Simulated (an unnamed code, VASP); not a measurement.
# NiO: VASP beside the unnamed code

One calculation is typed for both programs; each brings its own data sets and cutoff. How far apart do they land? Other levels of theory on this material are compared in a session of their own.

Program: the unnamed code. Level of theory: plane waves, with VASP 6.6.1 beside it; band structure at LDA. Results are calculated unless marked as measured.

## 1. Starting point

Symmetry: Fm-3m, No. 225, cubic system. The conventional cell has a = 4.172 Å, b = 4.172 Å, c = 4.172 Å, α = 90.00°, β = 90.00°, γ = 90.00°. Ni has 6 O at 2.09 Å nearest. Nearest to O lie 6 Ni at 2.09 Å. Farther neighbours and most contacts between anions are not listed.

## 2. The unnamed code: band structure, LDA

The unnamed code runs on its default PAW (the set named soft_2) files.

A single point gives forces, pressure and levels at one fixed geometry, so differences don't come from the geometry; what else differs is listed under the comparison.

Contents of input.yaml:

```yaml
crystal:
  lattice:
    - [0.0, 2.0859016414, 2.0859016414]
    - [2.0859016414, 0.0, 2.0859016414]
    - [2.0859016414, 2.0859016414, 0.0]
  atoms:
    - { symbol: Ni, position: [0.0, 0.0, 0.0], spin: 1.0 }
    - { symbol: O, position: [0.5, 0.5, 0.5] }
hamiltonian:
  xc: lda
  pseudopotentials: { kind: paw }
magnetization:
  spin_polarized: true
kpoints:
  mp_grid: { grid: [6, 6, 6] }
  band_path:
    path:
      - [0.0, 0.0, 0.0]
      - [0.16667, 0.0, 0.16667]
      - [0.33333, 0.0, 0.33333]
      - [0.5, 0.0, 0.5]
      - [0.5, 0.08333, 0.58333]
      - [0.5, 0.18333, 0.68333]
      - [0.5, 0.25, 0.75]
      - [0.45, 0.3, 0.75]
      - [0.40833, 0.34167, 0.75]
      - [0.35, 0.35, 0.7]
      - [0.225, 0.225, 0.45]
      - [0.075, 0.075, 0.15]
      - [0.03333, 0.03333, 0.03333]
      - [0.23333, 0.23333, 0.23333]
      - [0.4, 0.4, 0.4]
      - [0.51667, 0.46667, 0.51667]
      - [0.55833, 0.38333, 0.55833]
      - [0.60833, 0.28333, 0.60833]
      - [0.60833, 0.25, 0.64167]
      - [0.55833, 0.25, 0.69167]
      - [0.51667, 0.25, 0.73333]
      - [0.5, 0.3, 0.7]
      - [0.5, 0.38333, 0.61667]
      - [0.5, 0.48333, 0.51667]
      - [0.475, 0.475, 0.55]
      - [0.425, 0.425, 0.65]
      - [0.38333, 0.38333, 0.73333]
      - [0.59167, 0.18333, 0.59167]
      - [0.55, 0.1, 0.55]
      - [0.5, 0.0, 0.5]
    npoints: 1
scf:
  occupations: { method: gaussian, width: 0.02 }
  n_extra_bands: 9
output:
  forces: true
  stress: true
  eigenvalues: true
  write_density: true
  write_potential: true
  elf: true
  volumetric_format: npy
```

Launch:

```console
$ dft run input.yaml --threads 2 --pin off --max-ram 4608MiB --backend cpu --events-out ev --progress --plain --runs-dir out
```

Numbers of over 12 decimals in the logs are rounded to 6 here.

What it wrote:

```text
scf.n_extra_bands = 9 over 12 filled bands (N_el = 24.0): the run solves 21 bands
Engine: dft, aarch64-unknown-linux-gnu
Pseudopotentials: kind: paw
Pseudopotential: Ni, paw, valence charge 18, recommended cutoff 420 eV (normal), Ni.paw
Pseudopotential: O, paw, valence charge 6, recommended cutoff 420 eV (normal), O.paw
Functional definition: SPW92
  exchange = slater_x
  correlation = pw_c
Crystal: 2 atoms, lattice volume = 18.151 Å³
Basis set: ecut = 420 eV, 339 PW (Γ)
Bands: 21, of which v1, the nominal top of the filled ones, is band 12 counted from 1 (11 counted from 0)
Symmetry: 48 space group operations
Space group: Fm-3m (ITA 225), of the structure as read, at distance tolerance 2.6e-5 Å
Magnetic group: BNS 225.116 (UNI 1618), of the structure as read, at distance tolerance 2.6e-5 Å
k-points: 16 of 216
Non-local potential: Ni, projectors of the file, l = 0: 3, l = 1: 2, l = 2: 3, l = 3: 1
Non-local potential: O, projectors of the file, l = 0: 2, l = 1: 2, l = 2: 1
PAW form: soft (Blöchl's): semilocal exchange-correlation on the pseudo side does not see the compensation charge
PAW frozen core: Ni, regenerated for the run's functional, and the local potential with it (the file was generated under x = pbe(κ = 0.804, μ = 0.219515), c = pbe(β = 0.066725))
PAW frozen core: O, regenerated for the run's functional, and the local potential with it (the file was generated under x = pbe(κ = 0.804, μ = 0.219515), c = pbe(β = 0.066725))
PAW one-centre angular grid: Ni, 590 points (default); XC on 64 Gauss nodes
PAW one-centre angular grid: O, 110 points (default); XC on 64 Gauss nodes
Initial density: superposition of atomic densities (chi_scale 0.1, normalization cell, long waves kept (reshape's long-wave potential 0.00 eV rms))
Starting moments: Σ|m| = 1 μB on 1 of 2 sites
Initial wavefunctions: pseudopotential atomic-orbital guess
Functional: x = slater, c = lda
SCF iter   1: F=—  HF=-6326.109875 eV  |F-HF|=—  |Δ(HF+E_count)|=         —  Δρ=2.27e-1 (↑7.18e-2 ↓2.27e-1)  dr2=8.85e0  dr2_m=1.97e0  M=0.000 μB ∫|m|=0.045 μB  β_m=0.30  ethr=3.10e-3  ⟨swp⟩=5.1  Hψ=2806  notcnv=0
Mixer restart at iter 1: flushing history
preconditioner: auto → none  [insulator: Δε(μ)=0.138 eV  Ē_g=21.565 eV  σ=0.020 eV  W_gap=1.00  n_scr=8 (ndim 8)  ℏωp=34.9 eV  f_vac=0.000  D(μ)=0.00/eV (n_scr^D=0)  ε∞_Penn≈3.6]
SCF iter   2: F=—  HF=-6327.172498 eV  |F-HF|=—  |Δ(HF+E_count)|=    1.06e0  Δρ=7.66e-2 (↑7.66e-2 ↓6.23e-2)  dr2=1.61e0  dr2_m=7.52e-2  M=0.552 μB ∫|m|=0.552 μB  β_m=0.27  ethr=3.10e-3  ⟨swp⟩=3.2  Hψ=1677  notcnv=0  defer=98
SCF iter   3: F=—  HF=-6326.584577 eV  |F-HF|=—  |Δ(HF+E_count)|=   5.88e-1  Δρ=9.01e-2 (↑6.69e-2 ↓9.01e-2)  dr2=2.18e-1  dr2_m=9.28e-1  M=0.001 μB ∫|m|=0.030 μB  β_m=0.56  ethr=3.10e-3  ⟨swp⟩=2.8  Hψ=1398  notcnv=0  defer=98
SCF iter   4: F=—  HF=-6327.089062 eV  |F-HF|=—  |Δ(HF+E_count)|=   5.04e-1  Δρ=8.21e-2 (↑3.63e-2 ↓8.21e-2)  dr2=1.79e0  dr2_m=1.30e-1  M=0.000 μB ∫|m|=0.015 μB  β_m=0.58  ethr=9.08e-4  ⟨swp⟩=2.6  Hψ=1366  notcnv=0  defer=98
SCF iter   5: F=—  HF=-6327.060202 eV  |F-HF|=—  |Δ(HF+E_count)|=   2.89e-2  Δρ=1.96e-2 (↑5.48e-3 ↓1.96e-2)  dr2=6.08e-2  dr2_m=1.69e-2  M=0.000 μB ∫|m|=0.005 μB  β_m=0.79  ethr=9.08e-4  ⟨swp⟩=3.6  Hψ=1306  notcnv=0  defer=98
SCF iter   6: F=—  HF=-6327.068302 eV  |F-HF|=—  |Δ(HF+E_count)|=   8.10e-3  Δρ=7.16e-3 (↑3.82e-3 ↓7.16e-3)  dr2=2.44e-3  dr2_m=4.79e-3  M=0.000 μB ∫|m|=0.002 μB  β_m=0.89  ethr=2.53e-4  ⟨swp⟩=2.0  Hψ=1112  notcnv=0  defer=98
SCF iter   7: F=—  HF=-6327.068658 eV  |F-HF|=—  |Δ(HF+E_count)|=   3.56e-4  Δρ=3.37e-3 (↑2.66e-3 ↓3.37e-3)  dr2=6.76e-5  dr2_m=1.50e-3  M=0.000 μB ∫|m|=0.001 μB  β_m=0.74  ethr=1.02e-5  ⟨swp⟩=2.1  Hψ=906  notcnv=0  defer=98
SCF iter   8: F=—  HF=-6327.068578 eV  |F-HF|=—  |Δ(HF+E_count)|=   7.93e-5  Δρ=2.53e-3 (↑2.53e-3 ↓2.34e-3)  dr2=5.35e-6  dr2_m=9.83e-4  M=0.000 μB ∫|m|=0.001 μB  β_m=0.62  ethr=2.82e-7  ⟨swp⟩=2.3  Hψ=994  notcnv=0  defer=98
SCF iter   9: F=—  HF=-6327.068522 eV  |F-HF|=—  |Δ(HF+E_count)|=   5.60e-5  Δρ=1.68e-3 (↑1.68e-3 ↓1.56e-3)  dr2=4.98e-6  dr2_m=4.35e-4  M=0.000 μB ∫|m|=0.001 μB  β_m=0.49  ethr=2.23e-8  ⟨swp⟩=2.1  Hψ=910  notcnv=0  defer=98
SCF iter  10: F=—  HF=-6327.068480 eV  |F-HF|=—  |Δ(HF+E_count)|=   4.27e-5  Δρ=1.59e-4 (↑1.15e-4 ↓1.59e-4)  dr2=5.92e-7  dr2_m=3.04e-6  M=0.000 μB ∫|m|=0.000 μB  β_m=0.69  ethr=2.08e-8  ⟨swp⟩=2.2  Hψ=985  notcnv=0  defer=98
SCF iter  11: F=—  HF=-6327.068480 eV  |F-HF|=—  |Δ(HF+E_count)|=   1.35e-7  Δρ=7.25e-6 (↑6.04e-6 ↓7.25e-6)  dr2=4.64e-9  dr2_m=5.18e-9  M=0.000 μB ∫|m|=0.000 μB  β_m=0.85  ethr=2.47e-9  ⟨swp⟩=1.8  Hψ=798  notcnv=0  defer=98
SCF iter  12: F=—  HF=-6327.068480 eV  |F-HF|=—  |Δ(HF+E_count)|=   3.14e-9  Δρ=4.61e-6 (↑4.61e-6 ↓3.49e-6)  dr2=8.83e-9  dr2_m=2.26e-10  M=0.000 μB ∫|m|=0.000 μB  β_m=0.88  ethr=1.93e-11  ⟨swp⟩=2.2  Hψ=902  notcnv=0  defer=98
SCF iter  13: F=—  HF=-6327.068480 eV  |F-HF|=—  |Δ(HF+E_count)|=  4.17e-10  Δρ=6.02e-7 (↑2.85e-7 ↓6.02e-7)  dr2=2.08e-11  dr2_m=2.93e-11  M=-0.000 μB ∫|m|=0.000 μB  β_m=0.94  ethr=1.93e-11  ⟨swp⟩=10.0  Hψ=3912  notcnv=0
SCF iter  14: F=-6327.068480 eV  HF=-6327.068480 eV  |F-HF|=1.27e-11  |Δ(HF+E_count)|=  1.36e-11  Δρ=2.51e-7 (↑2.51e-7 ↓9.79e-8)  dr2=1.41e-11  dr2_m=1.70e-12  M=-0.000 μB ∫|m|=0.000 μB  ethr=1.00e-12  ⟨swp⟩=4.6  Hψ=2023  notcnv=0
SCF 1 converged in 14 iterations: F = -6327.068480 eV  dr2 = 1.41e-11
  greatest PAW one-centre occupation: 1.002 electrons in one spin orbital (limit 2), on the Ni atom at site 0 (counted from 0), in its partial waves of l = 1
WARN: the starting moments were not kept: the SCF closed with an absolute magnetisation of 7.3e-7 μB, where they sum to 1 μB in size (1 site). That is at most 0.1 of that sum. Measured as dr2_m measures the in/out step, that magnetisation stands 3.8e-13 eV from none, at or under the dr2_threshold of 1.0e-7 eV: it is no larger than a step whose dr2_m would equal this threshold. The system may hold no moment; this SCF  [...]
NSCF: frozen V_eff on 30 k-points
SCF converged after 14 iterations
Magnetization: -0.0000 μB (12.0000 up, 12.0000 down)
Absolute magnetization: 0.0000 μB (∫|ρ↑−ρ↓|, with the PAW one-centre terms)
Spin contamination: 0.0000 ħ² per cell (⟨S²⟩ above its minimum at these occupations)
Per-site moments (μB) at R_I (Å): [(-1.9050089789987136e-7, 0.860434), (3.6226903021411664e-7, 0.860434)]
Free energy (F): -6327.068480 eV
Harris-Foulkes:  -6327.068480 eV  (|F-HF|=1.27e-11)
Internal energy: -6327.068480 eV  (E = F + TS)
E sigma→0 (E₀):  -6327.068480 eV
Fermi energy:    13.943296 eV
--- Per-component energies (eV) ---
  E_band       = -326.666566
  E_kinetic    = 452.615312
  E_local      = -4000.673867  (includes V_loc(G=0)·N_el)
  E_nonlocal   = 697.603944
  E_hartree    = 1647.010154
  E_xc         = -154.511457
  E_vxc        = -199.350656  (∫ρ·V_xc dr)
  E_paw        = -1714.847711  (= ΣΔE_a)
  E_vpaw       = -570.884412  (= ΣTr[D̂ρ^β])
  E_aug_tail   = 0.003014  (compensation charges beyond the density's cutoff)
  E_ewald      = -3254.798910
  E_core_change = 0.531042  (= ΣΔE_core)
  E_smearing   = -0.000000  (= −TS)
  E_closure    = 0.000000  (closes the sum)
  Σ components = -6327.068480   (vs F -6327.068480, Δ=0.00e0)
--- Forces (eV/Å), atoms counted from 1 ---
  atom   1  Ni    -0.00000000     0.00000000    -0.00000000
  atom   2  O      0.00000000    -0.00000000    -0.00000000
  max |Σ_I F_I| component: 1.06e-29 eV/Å
--- Stress (GPa, compression-positive) ---
      -20.547324       0.000000      -0.000000
        0.000000     -20.547324       0.000000
       -0.000000      -0.000000     -20.547324
  P = ⅓ Tr σ = -20.5473 GPa (-205.473 kbar)
--- Band table (eV; the first three rows and the last of 32) ---
  k-point 0 ↑: bands = [... 8 lower, 12.2068, 12.2068, 12.2068, 12.4074, 12.4074, 15.6387, 31.6836, 32.9702, ... 5 higher]
  k-point 1 ↑: bands = [... 8 lower, 12.4223, 12.4223, 12.5794, 13.4772, 13.4772, 17.1630, 28.0808, 31.7402, ... 5 higher]
  k-point 2 ↑: bands = [... 8 lower, 12.8363, 12.8363, 13.0813, 14.7610, 14.7610, 19.1303, 24.8298, 29.1529, ... 5 higher]
  k-point 15 ↓: bands = [... 8 lower, 12.3551, 13.2054, 13.2115, 13.3396, 13.8613, 21.7716, 24.4308, 25.1597, ... 5 higher]
```

It took 1.7 s on 2 threads of Arm Neoverse V1, shared host; peak memory 0.27 GiB.

(Part 1 of 2 ends here.)

[Lines on the potential files, build, host, timing and source positions are cut from VASP's logs without a mark.]

[Logs are printed without paths, hosts, clocks, repeated set-up lines and the standing remarks that a program may print on its own settings, such as how far it seeks lower states.]

[Hosts, paths, dates, database ids (printed as entryN), source tags and the programs' standing remarks are cut or masked in the printed files.]
